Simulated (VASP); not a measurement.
## AcAs: single point with PBEsol

The system is AcAs.

```
Ac As
1.0
     4.34000    0.00000    0.00000
    -2.17000    3.75855    0.00000
     0.00000    0.00000    3.97608
Ac As
1 1
Direct
  0.00000 0.00000 0.00000
  0.66667 0.33333 0.50000
```

The cell comes from a database or a generator and needn't be the stable form of this composition.

```json
{
 "Program": "VASP 6.6.1",
 "Task": "single point",
 "Functional": "PBEsol",
 "Potentials or basis": "VASP PAW PBE potentials, release 64 (Ac, As)",
 "Cutoff": "520 eV",
 "k mesh": "8 × 8 × 8",
 "Occupations": "gaussian, width 0.05 eV",
 "Spin": "no spin polarisation"
}
```

The pressure is -0.5 GPa and the band gap on the k mesh is 0.08 eV, indirect (least direct gap 0.19 eV).

Stress tensor (GPa, compression positive):
```
-0.51  0.00  0.00
 0.00 -0.51  0.00
 0.00  0.00 -0.59
```

Levels at points of the mesh, in eV from the valence-band top:
```csv
k point,band 4,band 5,band 6,band 7,band 8,band 9,band 10,band 11,band 12,band 13
"(0.00, 0.00, 0.00)",-14.37,-10.10,-1.04,-1.04,-0.18,0.41,1.36,3.90,3.90,4.77
"(0.50, 0.00, 0.00)",-14.28,-8.97,-3.07,-0.77,-0.25,0.08,3.80,4.18,4.38,4.64
"(0.00, 0.00, 0.50)",-14.43,-8.52,-3.80,-0.72,-0.72,1.99,1.99,3.06,3.07,3.07
"(0.50, 0.00, 0.50)",-14.55,-9.29,-2.40,-1.66,-1.64,1.82,3.77,4.72,5.30,5.48
```

It took 16 s on 1 thread of Intel(R) Xeon(R) 6975P-C (Granite Rapids), on a shared host, peak memory 0.23 GiB.

Caveat: the PAW data sets were made with another functional, which shifts forces and pressure a little; spin-orbit coupling is left out, which moves the levels of the heavy elements. PBEsol gaps usually lie below the measured ones, often by a third to a half.
